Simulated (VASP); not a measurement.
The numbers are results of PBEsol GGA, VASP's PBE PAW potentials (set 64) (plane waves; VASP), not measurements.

VASP input:

**KPOINTS**
```
K-points
0
Gamma
6 6 6
```

**POSCAR**
```
Cs2O
1.0
  2.0770522034   1.1991866412   6.6421605442
 -2.0770522034   1.1991866412   6.6421605442
  0.0000000000  -2.3983732825   6.6421605442
Cs O
2 1
Cart
 -0.0000000000  -0.0000000000   5.1487124095
 -0.0000000000  -0.0000000001  14.7777692231
  0.0000000000   0.0000000000   0.0000000000
```

**INCAR**
```
ALGO = Normal
EDIFF = 1E-6
EDIFFG = -0.02
ENCUT = 520
GGA = PS
IBRION = 2
ISIF = 3
ISMEAR = 0
LASPH = .TRUE.
LCHARG = .FALSE.
LMAXMIX = 4
LREAL = .FALSE.
LWAVE = .FALSE.
NELM = 100
NSW = 60
PREC = Accurate
SIGMA = 0.05
SYSTEM = Cs2O
```

POTCAR, in this order: Cs_sv O (PBE.64 set). Program: vasp_std.

Output

OUTCAR:
```
 ion  position               nearest neighbor table
   1  0.258  0.258  0.258-
   2  0.742  0.742  0.742-
   3  0.000  0.000  0.000-
  LATTYP: Found a trigonal (rhomboedric) cell.
 ALAT       =     7.0619042156
 COS(alpha) =     0.8269860290
 Subroutine PRICEL returns:
 Original cell was already a primitive cell.
 Subroutine GETGRP returns: Found 12 space group operations
The static configuration has the point symmetry D_3d.
The dynamic configuration has the point symmetry D_3d.
 Subroutine INISYM returns: Found 12 space group operations
 Subroutine IBZKPT returns following result:
 Found     32 irreducible k-points:

 Following reciprocal coordinates:
            Coordinates               Weight
  0.000000  0.000000  0.000000      1.000000
  0.166667 -0.000000  0.000000      6.000000
  0.333333 -0.000000 -0.000000      6.000000
  0.500000 -0.000000  0.000000      3.000000
  0.166667  0.166667  0.000000      6.000000
  0.333333  0.166667 -0.000000     12.000000
  0.500000  0.166667 -0.000000     12.000000
 -0.333333  0.166667  0.000000     12.000000
 -0.166667  0.166667  0.000000      6.000000
  0.333333  0.333333 -0.000000      6.000000
  0.500000  0.333333  0.000000     12.000000
 -0.333333  0.333333  0.000000      6.000000
  0.500000  0.500000  0.000000      3.000000
  0.166667  0.166667  0.166667      2.000000
  0.333333  0.166667  0.166667      6.000000
  0.500000  0.166667  0.166667      6.000000
 -0.333333  0.166667  0.166667      6.000000
 -0.166667  0.166667  0.166667      6.000000
  0.333333  0.333333  0.166667      6.000000
  0.500000  0.333333  0.166667     12.000000
 -0.333333  0.333333  0.166667     12.000000
 -0.166667  0.333333  0.166667     12.000000
  0.500000  0.500000  0.166667      6.000000
 -0.333333  0.500000  0.166667     12.000000
 -0.166667  0.500000  0.166667      6.000000
 -0.333333 -0.333333  0.166667      6.000000
  0.333333  0.333333  0.333333      2.000000
  0.500000  0.333333  0.333333      6.000000
 -0.333333  0.333333  0.333333      6.000000
  0.500000  0.500000  0.333333      6.000000
 -0.333333  0.500000  0.333333      6.000000
  0.500000  0.500000  0.500000      1.000000
   k-points           NKPTS =     32   k-points in BZ     NKDIM =     32   number of bands    NBANDS=     16
   number of dos      NEDOS =    301   number of ions     NIONS =      3
   total plane-waves  NPLWV = 157464
   dimension x,y,z NGX =    54 NGY =   54 NGZ =   54
   dimension x,y,z NGXF=   108 NGYF=  108 NGZF=  108
   ions per type =               2   1
   PREC   = accura    normal or accurate (medium, high low for compatibility)
   ISTART =      0    job   : 0-new  1-cont  2-samecut
   ICHARG =      2    charge: 1-file 2-atom 10-const
   ISPIN  =      1    spin polarized calculation?
   LNONCOLLINEAR =      F non collinear calculations
   LSORBIT =      F    spin-orbit coupling
   INIWAV =      1    electr: 0-lowe 1-rand  2-diag
   ENCUT  =  520.0 eV  38.22 Ry    6.18 a.u.  13.13 13.13 13.13*2*pi/ulx,y,z
   NELM   =    100;   NELMIN=  2; NELMDL= -5     # of ELM steps
   EDIFF  = 0.1E-05   stopping-criterion for ELM
   LREAL  =      F    real-space projection
   NLSPLINE    = F    spline interpolate recip. space projectors
   LMAXMIX     =    4 max onsite mixed and CHGCAR
   VOSKOWN=      0    Vosko Wilk Nusair interpolation
   EDIFFG = -.2E-01   stopping-criterion for IOM
   NSW    =     60    number of steps for IOM
   NBLOCK =      1;   KBLOCK =     60    inner block; outer block
   IBRION =      2    ionic relax: 0-MD 1-quasi-New 2-CG
   NFREE  =      1    steps in history (QN), initial steepest desc. (CG)
...
```

File OSZICAR:
```
       N       E                     dE             d eps       ncg     rms          rms(c)
DAV:   1     0.158164480481E+03    0.15816E+03   -0.10389E+04  1024   0.128E+03
DAV:   2    -0.434498692900E+01   -0.16251E+03   -0.15889E+03  1376   0.224E+02
DAV:   3    -0.158056194409E+02   -0.11461E+02   -0.11454E+02  1120   0.714E+01
DAV:   4    -0.159092426526E+02   -0.10362E+00   -0.10360E+00  1448   0.734E+00
DAV:   5    -0.159097505189E+02   -0.50787E-03   -0.50786E-03  1192   0.494E-01    0.108E+01
DAV:   6    -0.104733087761E+02    0.54364E+01   -0.34432E+01  1368   0.453E+01    0.477E+00
DAV:   7    -0.104791098566E+02   -0.58011E-02   -0.38922E+00  1144   0.116E+01    0.293E+00
DAV:   8    -0.104457725189E+02    0.33337E-01   -0.30868E+00  1024   0.110E+01    0.353E+00
DAV:   9    -0.102630512007E+02    0.18272E+00   -0.14360E+00  1040   0.547E+00    0.405E-01
DAV:  10    -0.102746467604E+02   -0.11596E-01   -0.25058E-01  1296   0.207E+00    0.666E-01
DAV:  11    -0.102656195288E+02    0.90272E-02   -0.17910E-01  1112   0.153E+00    0.287E-01
DAV:  12    -0.102644488558E+02    0.11707E-02   -0.74765E-03  1304   0.423E-01    0.152E-01
DAV:  13    -0.102644521658E+02   -0.33100E-05   -0.96563E-03  1088   0.384E-01    0.969E-02
DAV:  14    -0.102642555324E+02    0.19663E-03   -0.23889E-03  1256   0.196E-01    0.103E-02
DAV:  15    -0.102642678236E+02   -0.12291E-04   -0.21849E-04  1176   0.634E-02    0.185E-02
DAV:  16    -0.102642607884E+02    0.70351E-05   -0.27790E-05  1288   0.267E-02    0.664E-03
DAV:  17    -0.102642593225E+02    0.14660E-05   -0.14861E-05   984   0.148E-02    0.150E-03
DAV:  18    -0.102642594064E+02   -0.83920E-07   -0.10809E-06   696   0.579E-03
   1 F= -.10264259E+02 E0= -.10264259E+02  d E =-.102643E+02
       N       E                     dE             d eps       ncg     rms          rms(c)
DAV:   1    -0.102651085107E+02   -0.84919E-03   -0.42179E-02  1032   0.145E+00    0.130E-01
DAV:   2    -0.102647575007E+02    0.35101E-03   -0.13251E-03  1216   0.193E-01    0.703E-02
DAV:   3    -0.102646416086E+02    0.11589E-03   -0.52920E-04  1112   0.114E-01    0.415E-02
DAV:   4    -0.102645966613E+02    0.44947E-04   -0.21617E-04  1272   0.808E-02    0.828E-03
DAV:   5    -0.102645966668E+02   -0.55038E-08   -0.68880E-06  1176   0.163E-02
   2 F= -.10264597E+02 E0= -.10264597E+02  d E =-.337260E-03
       N       E                     dE             d eps       ncg     rms          rms(c)
DAV:   1    -0.102697840983E+02   -0.51874E-02   -0.37749E-01  1024   0.433E+00    0.388E-01
DAV:   2    -0.102666336612E+02    0.31504E-02   -0.11329E-02  1216   0.570E-01    0.209E-01
DAV:   3    -0.102655823888E+02    0.10513E-02   -0.46197E-03  1128   0.340E-01    0.122E-01
DAV:   4    -0.102651977872E+02    0.38460E-03   -0.19251E-03  1256   0.238E-01    0.251E-02
DAV:   5    -0.102652001533E+02   -0.23661E-05   -0.64769E-05  1152   0.495E-02    0.120E-02
DAV:   6    -0.102652017220E+02   -0.15687E-05   -0.55655E-06  1200   0.167E-02    0.263E-03
DAV:   7    -0.102652021230E+02   -0.40097E-06   -0.11775E-06   880   0.638E-03
   3 F= -.10265202E+02 E0= -.10265202E+02  d E =-.942717E-03
       N       E                     dE             d eps       ncg     rms          rms(c)
DAV:   1    -0.102828084556E+02   -0.17607E-01   -0.14912E+00  1024   0.860E+00    0.767E-01
DAV:   2    -0.102703865000E+02    0.12422E-01   -0.42006E-02  1224   0.111E+00    0.413E-01
DAV:   3    -0.102661513665E+02    0.42351E-02   -0.17964E-02  1104   0.676E-01    0.240E-01
DAV:   4    -0.102646963915E+02    0.14550E-02   -0.75817E-03  1256   0.468E-01    0.502E-02
DAV:   5    -0.102647063626E+02   -0.99711E-05   -0.24485E-04  1112   0.960E-02    0.243E-02
DAV:   6    -0.102647138911E+02   -0.75285E-05   -0.22655E-05  1240   0.338E-02    0.531E-03
DAV:   7    -0.102647151922E+02   -0.13011E-05   -0.52233E-06  1232   0.130E-02    0.290E-03
DAV:   8    -0.102647158017E+02   -0.60953E-06   -0.16437E-06   976   0.733E-03
   4 F= -.10264716E+02 E0= -.10264716E+02  d E =-.456395E-03
       N       E                     dE             d eps       ncg     rms          rms(c)
DAV:   1    -0.102742641927E+02   -0.95490E-02   -0.76173E-01  1024   0.617E+00    0.549E-01
DAV:   2    -0.102681603315E+02    0.61039E-02   -0.21993E-02  1224   0.797E-01    0.297E-01
DAV:   3    -0.102660691231E+02    0.20912E-02   -0.96319E-03  1104   0.487E-01    0.176E-01
DAV:   4    -0.102652911490E+02    0.77797E-03   -0.38804E-03  1232   0.338E-01    0.345E-02
DAV:   5    -0.102653018168E+02   -0.10668E-04   -0.11242E-04  1120   0.686E-02    0.169E-02
DAV:   6    -0.102653071663E+02   -0.53495E-05   -0.10226E-05  1248   0.225E-02    0.370E-03
DAV:   7    -0.102653073450E+02   -0.17875E-06   -0.26228E-06   880   0.899E-03
   5 F= -.10265307E+02 E0= -.10265307E+02  d E =-.104794E-02
       N       E                     dE             d eps       ncg     rms          rms(c)
DAV:   1    -0.102668184948E+02   -0.15113E-02   -0.81450E-02  1024   0.199E+00    0.207E-01
DAV:   2    -0.102659809110E+02    0.83758E-03   -0.49634E-03  1176   0.382E-01    0.100E-01
DAV:   3    -0.102657028486E+02    0.27806E-03   -0.15471E-03  1080   0.175E-01    0.664E-02
DAV:   4    -0.102655810056E+02    0.12184E-03   -0.57681E-04  1112   0.148E-01    0.138E-02
DAV:   5    -0.102655813642E+02   -0.35868E-06   -0.13053E-05  1304   0.241E-02    0.890E-03
DAV:   6    -0.102655825980E+02   -0.12338E-05   -0.46636E-06  1120   0.137E-02    0.213E-03
DAV:   7    -0.102655825152E+02    0.82807E-07   -0.55596E-07   536   0.424E-03
   6 F= -.10265583E+02 E0= -.10265583E+02  d E =-.275170E-03
       N       E                     dE             d eps       ncg     rms          rms(c)
DAV:   1    -0.102669192378E+02   -0.13366E-02   -0.82349E-02  1024   0.200E+00    0.209E-01
DAV:   2    -0.102660685033E+02    0.85073E-03   -0.50135E-03  1184   0.384E-01    0.101E-01
DAV:   3    -0.102657858727E+02    0.28263E-03   -0.15773E-03  1072   0.176E-01    0.669E-02
DAV:   4    -0.102656620309E+02    0.12384E-03   -0.58636E-04  1096   0.149E-01    0.138E-02
DAV:   5    -0.102656624493E+02   -0.41837E-06   -0.13542E-05  1280   0.244E-02    0.896E-03
DAV:   6    -0.102656637178E+02   -0.12685E-05   -0.49192E-06  1120   0.139E-02    0.224E-03
DAV:   7    -0.102656636350E+02    0.82788E-07   -0.64129E-07   544   0.441E-03
   7 F= -.10265664E+02 E0= -.10265664E+02  d E =-.356290E-03
```

**OUTCAR**
```
------------------------ aborting loop because EDIFF is reached ----------------------------------------
  FORCE on cell =-STRESS in cart. coord.  units (eV):
  Direction    XX          YY          ZZ          XY          YZ          ZX
  --------------------------------------------------------------------------------------
  Total        0.0349814      0.0349814      0.0330931      0.0000000     -0.0000000      0.0000000
  in kB        0.5654909      0.5654909      0.5349654      0.0000000     -0.0000000      0.0000000
  external PRESSURE =       0.5553157 kB  Pullay stress =       0.0000000 kB
  volume of cell :       99.11
      direct lattice vectors                 reciprocal lattice vectors
     2.059830686  1.189243794  6.743239959     0.242738398  0.140145080  0.049432222
    -2.059830686  1.189243794  6.743239959    -0.242738398  0.140145080  0.049432222
     0.000000000 -2.378487588  6.743239959     0.000000000 -0.280290160  0.049432222
  FREE ENERGIE OF THE ION-ELECTRON SYSTEM (eV)
  ---------------------------------------------------
  free  energy   TOTEN  =       -10.2656636350 eV

  energy  without entropy=      -10.2656636350  energy(sigma->0) =      -10.26566364

 reached required accuracy - stopping structural energy minimisation
```
(Selected blocks of OUTCAR.)

CONTCAR:
```
Cs2O
   1.00000000000000
     2.0598306862297466    1.1892437938121827    6.7432399593750159
    -2.0598306862297466    1.1892437938121827    6.7432399593750159
     0.0000000000000000   -2.3784875877250511    6.7432399593752903
  Cs              O
     2     1
Direct
     0.2584971857233083    0.2584971857233083    0.2584971857233082
     0.7415028142766916    0.7415028142766916    0.7415028142766915
     0.0000000000000000    0.0000000000000000    0.0000000000000000
```

The structure comes from a computed database's Cs2O entry (R-3m); how it stands against other phases isn't given here. This run relaxes it. Symmetry was kept, so distortions that lower it aren't found. The start is the result of an earlier pass.
